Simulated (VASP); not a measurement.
# Li2AlH4AuBr4 (an interface model) in VASP: a series of runs

The runs below take Li2AlH4AuBr4 (an interface model) through single point, with PBE+U.

Program: VASP 6.6.1. These are calculated values, not measurements. Logs are shortened: lines on timing, memory, paths and dates and some standing lists are left out, and cuts for length are marked.

### Step 1. The structure

The cell holds a interface, 12 atoms: a = 5.946 Å, b = 4.332 Å, c = 10.962 Å, α = 89.86°, β = 91.54°, γ = 91.32°.

The cell was built by a generator and needn't be a form met in nature.

### Step 2. Single point, PBE+U

INCAR

```
SYSTEM = Li2AlH4AuBr4
PREC     = Accurate       ! precision mode
ENCUT    = 520            ! plane-wave cutoff, eV
EDIFF    = 1E-6           ! SCF threshold, eV
ISMEAR   = 0              ! smearing method
SIGMA    = 0.1            ! smearing width, eV
LREAL    = .False.        ! projectors in reciprocal space
LASPH    = .True.         ! aspherical terms in the spheres
NELM     = 150            ! most SCF steps
ALGO     = Normal         ! electronic algorithm
ISIF     = 2              ! what is computed and relaxed
LWAVE    = .False.        ! write WAVECAR
LCHARG   = .False.        ! write CHGCAR
LMAXMIX  = 4              ! l up to which the mixer works
LDAU     = .True.         ! DFT+U
LDAUTYPE = 2            
LDAUL    = -1 -1 -1 -1 2  ! shell
LDAUU    = 0 0 0 0 5      ! U, eV
LDAUJ    = 0 0 0 0 0    
LDAUPRINT= 1            
GGA      = PE             ! functional
NBANDS   = 38             ! bands
```

KPOINTS

```
Automatic mesh
0
Gamma
  3 4 2
  0.5 0.5 0.5
```

POSCAR

```
Li2AlH4AuBr4
1.0
    5.9454190000     -0.0690620000     -0.0799890000
   -0.0495620000      4.3320400000      0.0050930000
   -0.1466070000      0.0130070000     10.9612020000
H Br Al Li Au
4 4 1 2 1
Direct
    0.0022960029      0.6766040456      0.0102849770
    0.0216261007      0.7898081843      0.3753283041
    0.5251630103      0.5813488777      0.0742074139
    0.5027458311      0.6779933542      0.4214117317
    0.1921479007      0.9663362626      0.3126605246
    0.1909692815      0.0770445303      0.6591630237
    0.6909913394      0.4010943856      0.1460230304
    0.6877737708      0.5189953299      0.4901593906
    0.3659586518      0.4009659839      0.8377147458
    0.8594526041      0.3953111865      0.8380597707
    0.6170433927      0.9032975663      0.8304806525
    0.1108220322      0.8982372455      0.8407714611
```

Potentials or basis: VASP PAW PBE potentials, release 64 (H, Br, Al, Li_sv, Au).

Started as:

```bash
> cat potpaw_PBE.64/H/POTCAR potpaw_PBE.64/Br/POTCAR potpaw_PBE.64/Al/POTCAR potpaw_PBE.64/Li_sv/POTCAR potpaw_PBE.64/Au/POTCAR > POTCAR
> mpirun -np 1 vasp_std > vasp.out
```

OUTCAR:

```text
SYSTEM = Li2AlH4AuBr4
   PREC = Accurate
   ENCUT = 520
   EDIFF = 1E-6
   ISMEAR = 0
   LREAL = .False.
   LASPH = .True.
   NELM = 150
   ISIF = 2
   GGA = PE

 ion  position               nearest neighbor table
   1  0.002  0.677  0.010-  12 2.20
   2  0.022  0.790  0.375-   5 1.44
   3  0.525  0.581  0.074-   7 1.48
   4  0.503  0.678  0.421-   8 1.50
   5  0.192  0.966  0.313-   2 1.44
   6  0.191  0.077  0.659-  12 2.19   9 2.59
   7  0.691  0.401  0.146-   3 1.48
   8  0.688  0.519  0.490-   4 1.50
   9  0.366  0.401  0.838-   6 2.59  11 2.61  12 2.63  11 2.65  12 2.66  10 2.94
  10  0.859  0.395  0.838-  11 2.55  12 2.61  12 2.65   9 2.94
  11  0.617  0.903  0.830-  10 2.55   9 2.61   9 2.65  12 2.94  12 3.01
  12  0.111  0.898  0.841-   6 2.19   1 2.20  10 2.61   9 2.63  10 2.65   9 2.66  11 2.94  11 3.01

  LATTYP: Found a triclinic cell.
 ALAT       =     7.4375220975
 B/A-ratio  =     0.5824959499
 C/A-ratio  =     1.4739035353
 COS(alpha) =     0.0025149271
 COS(beta)  =     0.0229206084
 COS(gamma) =     0.6009385591

  Lattice vectors:

 A1 = (   5.9949810000,  -4.4011020000,  -0.0850820000)
 A2 = (   0.0495620000,  -4.3320400000,  -0.0050930000)
 A3 = (   0.1466070000,  -0.0130070000, -10.9612020000)

Analysis of symmetry for initial positions (statically):
=====================================================================
 Subroutine PRICEL returns:
 Original cell was already a primitive cell.

 Routine SETGRP: Setting up the symmetry group for a
 triclinic supercell.

 Subroutine GETGRP returns: Found  1 space group operations
 (whereof  1 operations were pure point group operations)
 out of a pool of  2 trial point group operations.

The static configuration has the point symmetry C_1 .

Analysis of symmetry for dynamics (positions and initial velocities):
=====================================================================
 Subroutine PRICEL returns:
 Original cell was already a primitive cell.

 Routine SETGRP: Setting up the symmetry group for a
 triclinic supercell.

 Subroutine GETGRP returns: Found  1 space group operations
 (whereof  1 operations were pure point group operations)
 out of a pool of  2 trial point group operations.

The dynamic configuration has the point symmetry C_1 .

 Subroutine INISYM returns: Found  1 space group operations
 (whereof  1 operations are pure point group operations),
 and found     1 'primitive' translations

----------------------------------------------------------------------------------------

                                     Primitive cell

  volume of cell :     282.2258

  direct lattice vectors                    reciprocal lattice vectors
     5.945419000 -0.069062000 -0.079989000     0.168249298  0.001922263  0.002248068
    -0.049562000  4.332040000  0.005093000     0.002678572  0.230869052 -0.000238132
    -0.146607000  0.013007000 10.961202000     0.001226549 -0.000093243  0.091247386

  length of vectors
     5.946358120  4.332326499 10.962190113     0.168275296  0.230884713  0.091255677

  position of ions in fractional coordinates (direct lattice)
     0.002296003  0.676604046  0.010284977
     0.021626101  0.789808184  0.375328304
     0.525163010  0.581348878  0.074207414
     0.502745831  0.677993354  0.421411732
     0.192147901  0.966336263  0.312660525
     0.190969282  0.077044530  0.659163024
     0.690991339  0.401094386  0.146023030
     0.687773771  0.518995330  0.490159391
     0.365958652  0.400965984  0.837714746
[... 76 lines left out ...]
   NELM   =    150;   NELMIN=  2; NELMDL= -5     # of ELM steps
   EDIFF  = 0.1E-05   stopping-criterion for ELM
   LREAL  =      F    real-space projection
   EDIFFG = 0.1E-04   stopping-criterion for IOM
   NSW    =      0    number of steps for IOM
   IBRION =     -1    ionic relax: 0-MD 1-quasi-New 2-CG
   NFREE  =      0    steps in history (QN), initial steepest desc. (CG)
   ISIF   =      2    stress and relaxation
   ISYM   =      2    0-nonsym 1-usesym 2-fastsym
   POTIM  = 0.5000    time-step for ionic-motion
   TEBEG  =    0.0;   TEEND  =   0.0 temperature during run
   PSTRESS=    0.0 pullay stress
   NELECT =      52.0000    total number of electrons
   NUPDOWN=      -1.0000    fix difference up-down
   EMIN   =  10.00;   EMAX   =-10.00  energy-range for DOS
   EFERMI =   0.00;   METHOD = LEGACY
   ISMEAR =     0;   SIGMA  =   0.10  broadening in eV -4-tet -1-fermi 0-gaus
   EFERMI_NEDOS =   21; number of points for ismear=-14 and -15
   IALGO  =     38    algorithm
   IMIX   =      4    mixing-type and parameters
     AMIX     =   0.40;   BMIX     =  1.00
     AMIX_MAG =   1.60;   BMIX_MAG =  1.00
  volume/ion in A,a.u.               =      23.52       158.71
  Fermi-wavevector in a.u.,A,eV,Ry     =   0.931559  1.760391 11.807165  0.867802
  Thomas-Fermi vector in A             =   2.058065
   LORBIT       =      0    0 simple, 1 ext, 2 COOP (PROOUT), +10 PAW based schemes
 LDA+U is selected, type is set to LDAUTYPE =  2
   angular momentum for each species LDAUL =    -1   -1   -1   -1    2
   U (eV)           for each species LDAUU =   0.0  0.0  0.0  0.0  5.0
   J (eV)           for each species LDAUJ =   0.0  0.0  0.0  0.0  0.0
   GGA     = PE    functional components
   LHFCALC =     F    Hartree Fock is set to
   AEXX    =    0.0000 exact exchange contribution
   IVDW    =     0    specifies the selected vdW correction
   LEPSILON=     F    determine dielectric tensor
   LRPA    =     F    only Hartree local field effects (RPA)
 non-spin polarized calculation
 Gauss-broadening in eV      SIGMA  =   0.10
  energy-cutoff  :      520.00
  volume of cell :      282.23
 maximum number of plane-waves:      7620
 NGX is ok and might be reduce to    48
   NGX = 23   NGY = 17   NGZ = 41

atom =  12  type =  5  l = 2

 onsite density matrix

spin component  1

  0.8944  0.0040 -0.0094 -0.0014 -0.0000
  0.0040  0.9024  0.0339 -0.0118  0.0042
 -0.0094  0.0339  0.8753  0.0191  0.0007
 -0.0014 -0.0118  0.0191  0.9175 -0.0037
 -0.0000  0.0042  0.0007 -0.0037  0.9016

spin component  2

  0.8944  0.0040 -0.0094 -0.0014 -0.0000
  0.0040  0.9024  0.0339 -0.0118  0.0042
 -0.0094  0.0339  0.8753  0.0191  0.0007
 -0.0014 -0.0118  0.0191  0.9175 -0.0037
 -0.0000  0.0042  0.0007 -0.0037  0.9016

 occupancies and eigenvectors

  o =  0.8437  v = -0.1795  0.5230 -0.7839  0.2822 -0.0104  0.0000  0.0000  0.0000  0.0000  0.0000      0.0000  0.0000  0.0000  0.0000  0.0000  0.0000  0.0000  0.0000  0.0000  0.0000
  o =  0.8437  v =  0.0000  0.0000  0.0000  0.0000  0.0000 -0.1795  0.5230 -0.7839  0.2822 -0.0104      0.0000  0.0000  0.0000  0.0000  0.0000  0.0000  0.0000  0.0000  0.0000  0.0000
  o =  0.8953  v =  0.9698  0.1131 -0.0771  0.1952  0.0515  0.0000  0.0000  0.0000  0.0000  0.0000      0.0000  0.0000  0.0000  0.0000  0.0000  0.0000  0.0000  0.0000  0.0000  0.0000
  o =  0.8953  v =  0.0000  0.0000  0.0000  0.0000  0.0000  0.9698  0.1131 -0.0771  0.1952  0.0515      0.0000  0.0000  0.0000  0.0000  0.0000  0.0000  0.0000  0.0000  0.0000  0.0000
  o =  0.9003  v =  0.0000  0.0000  0.0000  0.0000  0.0000  0.0672  0.1593  0.0496 -0.1502 -0.9722      0.0000  0.0000  0.0000  0.0000  0.0000  0.0000  0.0000  0.0000  0.0000  0.0000
  o =  0.9003  v =  0.0672  0.1593  0.0496 -0.1502 -0.9722  0.0000  0.0000  0.0000  0.0000  0.0000      0.0000  0.0000  0.0000  0.0000  0.0000  0.0000  0.0000  0.0000  0.0000  0.0000
  o =  0.9254  v =  0.0000  0.0000  0.0000  0.0000  0.0000  0.0719  0.6288  0.1383 -0.7270  0.2274      0.0000  0.0000  0.0000  0.0000  0.0000  0.0000  0.0000  0.0000  0.0000  0.0000
  o =  0.9254  v =  0.0719  0.6288  0.1383 -0.7270  0.2274  0.0000  0.0000  0.0000  0.0000  0.0000      0.0000  0.0000  0.0000  0.0000  0.0000  0.0000  0.0000  0.0000  0.0000  0.0000
  o =  0.9265  v = -0.1325  0.5412  0.5983  0.5754  0.0211  0.0000  0.0000  0.0000  0.0000  0.0000      0.0000  0.0000  0.0000  0.0000  0.0000  0.0000  0.0000  0.0000  0.0000  0.0000
  o =  0.9265  v =  0.0000  0.0000  0.0000  0.0000  0.0000 -0.1325  0.5412  0.5983  0.5754  0.0211      0.0000  0.0000  0.0000  0.0000  0.0000  0.0000  0.0000  0.0000  0.0000  0.0000

 number of electron      51.9999999 magnetization

 Free energy of the ion-electron system (eV)
  ---------------------------------------------------
  ext. energy  EPLUGINS =         0.00000000
  ---------------------------------------------------
  free energy    TOTEN  =       -27.63606174 eV

  energy without entropy =      -27.60782856  energy(sigma->0) =      -27.62194515

 E-fermi :   1.5522     XC(G=0):  -7.3470

 val. band max:        1.5206461463   @ k =  -0.1667  -0.1250   0.2500
 cond. band min:       1.5711776671   @ k =  -0.1667   0.3750   0.2500
 fundamental gap:      0.0505315208
 Fermi energy:         1.5522020186

 k-point     1 :       0.1667    0.1250    0.2500
  band No.  band energies     occupation
      1     -45.3360      2.00000
      2     -45.0895      2.00000
      3     -15.6720      2.00000
      4     -15.3794      2.00000
      5     -15.1260      2.00000
      6     -15.0487      2.00000
[... 481 lines left out ...]
     37       6.8461      0.00000
     38       7.3153      0.00000

------------------------ aborting loop because EDIFF is reached ----------------------------------------

  FORCE on cell =-STRESS in cart. coord.  units (eV):
  Direction    XX          YY          ZZ          XY          YZ          ZX
  --------------------------------------------------------------------------------------
  -------------------------------------------------------------------------------------
  Total       -0.2400451      3.4629125      7.3878898      1.9605566     -0.5940686     -2.2061661
  in kB       -1.3627200     19.6587242     41.9405594     11.1299498     -3.3724877    -12.5242586
  external PRESSURE =      20.0788545 kB  Pullay stress =       0.0000000 kB

 VOLUME and BASIS-vectors are now :
 -----------------------------------------------------------------------------
  energy-cutoff  :      520.00
  volume of cell :      282.23
      direct lattice vectors                 reciprocal lattice vectors
     5.945419000 -0.069062000 -0.079989000     0.168249298  0.001922263  0.002248068
    -0.049562000  4.332040000  0.005093000     0.002678572  0.230869052 -0.000238132
    -0.146607000  0.013007000 10.961202000     0.001226549 -0.000093243  0.091247386

 POSITION                                       TOTAL-FORCE (eV/Angst)
 -----------------------------------------------------------------------------------
     -0.02139      2.93105      0.11600         0.469903      1.178187     -2.242237
      0.03441      3.42487      4.11634        -0.160425     -0.079359      0.072895
      3.08262      2.48312      0.77436         0.395017     -0.297073      0.303344
      2.89365      2.90785      4.58242         0.538203     -0.301072      0.354315
      1.04867      4.17700      3.41669         0.167659     -0.003612     -0.057756
      1.03494      0.32914      7.21034         0.892501      1.676641     -5.283053
      4.06695      1.69173      1.54736        -0.525327      0.237730     -0.291646
      3.99152      2.20718      5.32036        -0.491948      0.416700     -0.355374
      2.03309      1.72262      9.15513         0.132517      0.076112      0.535497
      4.96735      1.66405      9.11941         0.173441      0.183801      0.389352
      3.50206      3.88131      9.05831         0.117461     -0.138428     -0.012343
      0.49110      3.89448      9.21158        -1.709001     -2.949626      6.587005
 -----------------------------------------------------------------------------------
    total drift:                               -0.000064      0.000049     -0.000195

  FREE ENERGIE OF THE ION-ELECTRON SYSTEM (eV)
  ---------------------------------------------------
  free  energy   TOTEN  =       -27.6360617350 eV

  energy  without entropy=      -27.6078285620  energy(sigma->0) =      -27.62194515
```

Run time: 80 s. Hardware: 1 thread of Intel Xeon 6975P-C (Granite Rapids), shared host; peak memory 0.44 GiB.

Results:

```
Free energy            : -27.6361 eV
Largest force          : 7.417 eV/Å
Band gap on the k mesh : none (metal or under the smearing width)
```

Forces in eV/Å, atoms in the order of the input:
```
H    0.470  1.178 -2.242
H   -0.160 -0.079  0.073
H    0.395 -0.297  0.303
H    0.538 -0.301  0.354
Br   0.168 -0.004 -0.058
Br   0.893  1.677 -5.283
Br  -0.525  0.238 -0.292
Br  -0.492  0.417 -0.355
Al   0.133  0.076  0.535
Li   0.173  0.184  0.389
Li   0.117 -0.138 -0.012
Au  -1.709 -2.950  6.587
```

Levels at points of the mesh, in eV from the Fermi level:
```csv
k point,band 23,band 24,band 25,band 26,band 27,band 28,band 29,band 30
"(0.17, 0.12, 0.25)",-3.38,-2.90,-2.09,-0.05,0.34,1.28,1.73,2.30
```

Eigenvalues of the final occupation matrices:
| site | spin | trace | eigenvalues |
| --- | --- | --- | --- |
| site 12 d | 1 | 4.49 | 0.84 0.90 0.90 0.93 0.93 |
| site 12 d | 2 | 4.49 | 0.84 0.90 0.90 0.93 0.93 |

Caveat: the k mesh is coarse (spacing up to 0.36 Å⁻¹), so the values aren't converged; the cutoff is under 1.25 times the usual one of these potentials, so pressure, stress and relaxed cells hold a basis-set (Pulay) error; U without spin polarisation on a metal has little footing. The run has no spin-orbit coupling, so splittings on Au are missing.

### Step 3. Single point, PBE+U

INCAR

```
SYSTEM = Li2AlH4AuBr4
ALGO = Normal
EDIFF = 1E-6
ENCUT = 520
GGA = PE
ISIF = 2
ISMEAR = 0
LASPH = .True.
LCHARG = .False.
LDAU = .True.
LDAUJ = 0 0 0 0 0
LDAUL = -1 -1 -1 -1 2
LDAUPRINT = 1
LDAUTYPE = 2
LDAUU = 0 0 0 0 5
LMAXMIX = 4
LREAL = .False.
LWAVE = .False.
NBANDS = 38
NELM = 150
PREC = Accurate
SIGMA = 0.1
```

KPOINTS is that of step 2.

POSCAR

```
Li2AlH4AuBr4
1.0
    5.9454190000     -0.0690620000     -0.0799890000
   -0.0495620000      4.3320400000      0.0050930000
   -0.1466070000      0.0130070000     10.9612020000
H Br Al Li Au
4 4 1 2 1
Direct
   -0.0051697999      0.6739331044     -0.0155456371
    0.0261316692      0.7834372853      0.3763394927
    0.5405477704      0.6056940428      0.0694617320
    0.5014537104      0.6842679787      0.4164789413
    0.1925469762      0.9664782778      0.3117644731
    0.1912254159      0.0769496572      0.6586004916
    0.6910748814      0.4015555129      0.1466494520
    0.6875511386      0.5202293352      0.4900720742
    0.3656534334      0.3969377318      0.8393653952
    0.8553444200      0.3891476362      0.8418290454
    0.6197997400      0.8943845121      0.8247195938
    0.1106450695      0.8985030922      0.8411650759
```

Potentials or basis: VASP PAW PBE potentials, release 64 (H, Br, Al, Li_sv, Au).

Started as:

```bash
> cat potpaw_PBE.64/H/POTCAR potpaw_PBE.64/Br/POTCAR potpaw_PBE.64/Al/POTCAR potpaw_PBE.64/Li_sv/POTCAR potpaw_PBE.64/Au/POTCAR > POTCAR
> mpirun -np 1 vasp_std > vasp.out
```

Run time: 88 s. Hardware: 1 thread of Intel Xeon 6975P-C (Granite Rapids), shared host; peak memory 0.44 GiB.

The run converged. Its results:

```yaml
Free_energy: -28.2154 eV
Largest_force: 7.209 eV/Å
Band_gap_on_the_k_mesh: none (metal or under the smearing width)
```

Forces on the atoms (eV/Å):
```
H    0.601  1.316 -1.911
H   -0.058  0.013 -0.010
H    0.617 -0.624  0.564
H    0.896 -0.548  0.655
Br   0.085 -0.118  0.038
Br   0.932  1.664 -5.106
Br  -0.728  0.597 -0.622
Br  -0.869  0.688 -0.658
Al   0.132  0.014  0.547
Li   0.219  0.198  0.377
Li   0.068 -0.067 -0.084
Au  -1.895 -3.132  6.210
```

Levels at points of the mesh, in eV from the Fermi level:
| k point | band 24 | band 25 | band 26 | band 27 | band 28 | band 29 |
| --- | --- | --- | --- | --- | --- | --- |
| (0.17, 0.12, 0.25) | -3.06 | -2.12 | -0.03 | 0.34 | 1.33 | 1.99 |

Eigenvalues of the final occupation matrices:
| site | spin | trace | eigenvalues |
| --- | --- | --- | --- |
| site 12 d | 1 | 4.49 | 0.84 0.89 0.90 0.92 0.93 |
| site 12 d | 2 | 4.49 | 0.84 0.89 0.90 0.92 0.93 |

Caveat: the k mesh is coarse (spacing up to 0.36 Å⁻¹), so the values aren't converged; the cutoff is under 1.25 times the usual one of these potentials, so pressure, stress and relaxed cells hold a basis-set (Pulay) error; U without spin polarisation on a metal has little footing. The run has no spin-orbit coupling, so splittings on Au are missing.

### Step 4. Single point, PBE+U

INCAR

```
PREC = Accurate
ENCUT = 520
EDIFF = 1E-6
ISMEAR = 0
SIGMA = 0.1
LREAL = False
LASPH = True
NELM = 150
ALGO = Normal
ISIF = 2
LWAVE = False
LCHARG = True
LMAXMIX = 4
LDAU = True
LDAUTYPE = 2
LDAUL = -1 -1 -1 -1 2
LDAUU = 0 0 0 0 5
LDAUJ = 0 0 0 0 0
LDAUPRINT = 1
GGA = PE
LELF = True
LVHAR = True
NBANDS = 38
```

KPOINTS is that of step 3.

POSCAR

```
Li2AlH4AuBr4
1.0
    5.9454190000     -0.0690620000     -0.0799890000
   -0.0495620000      4.3320400000      0.0050930000
   -0.1466070000      0.0130070000     10.9612020000
H Br Al Li Au
4 4 1 2 1
Direct
   -0.0093878562      0.6785500720     -0.0415467009
    0.0297872463      0.7780637259      0.3771802557
    0.5561170990      0.6233075467      0.0666052633
    0.5037582058      0.6868446389      0.4136310977
    0.1928929878      0.9665918207      0.3109975042
    0.1914965642      0.0770013693      0.6579629178
    0.6911111803      0.4019903521      0.1471696220
    0.6873188788      0.5213318549      0.4899798222
    0.3654244877      0.3934913729      0.8408225565
    0.8519528295      0.3840099363      0.8451727367
    0.6222117479      0.8866890835      0.8197593830
    0.1104516386      0.8986370449      0.8415766042
```

Started as:

```bash
> cat potpaw_PBE.64/H/POTCAR potpaw_PBE.64/Br/POTCAR potpaw_PBE.64/Al/POTCAR potpaw_PBE.64/Li_sv/POTCAR potpaw_PBE.64/Au/POTCAR > POTCAR
> mpirun -np 1 vasp_std > vasp.out
```

It took 89 s on 1 thread of Intel Xeon 6975P-C (Granite Rapids), shared host; peak memory 0.44 GiB.

The run converged. Its results:

```yaml
Free_energy: -28.6937 eV
Largest_force: 6.282 eV/Å
Band_gap_on_the_k_mesh: none (metal or under the smearing width)
```

Forces on the atoms (eV/Å):
```
H    0.460  1.098 -0.820
H    0.050  0.115 -0.099
H    0.625 -0.792  0.679
H    0.926 -0.589  0.734
Br  -0.019 -0.226  0.130
Br   1.028  1.733 -5.000
Br  -0.712  0.789 -0.794
Br  -0.900  0.738 -0.730
Al   0.112 -0.029  0.524
Li   0.214  0.121  0.290
Li   0.030 -0.004 -0.152
Au  -1.814 -2.953  5.240
```

Levels at points of the mesh, in eV from the Fermi level:
```tsv
k point	band 23	band 24	band 25	band 26	band 27	band 28	band 29	band 30
(0.17, 0.12, 0.25)	-3.25	-3.13	-2.11	-0.01	0.32	1.33	2.11	2.54
```

Eigenvalues of the final occupation matrices:
| site | spin | trace | eigenvalues |
| --- | --- | --- | --- |
| site 12 d | 1 | 4.49 | 0.84 0.89 0.90 0.92 0.93 |
| site 12 d | 2 | 4.49 | 0.84 0.89 0.90 0.92 0.93 |

Caveat: the k mesh is coarse (spacing up to 0.36 Å⁻¹), so the values aren't converged; the cutoff is under 1.25 times the usual one of these potentials, so pressure, stress and relaxed cells hold a basis-set (Pulay) error; U without spin polarisation on a metal has little footing.
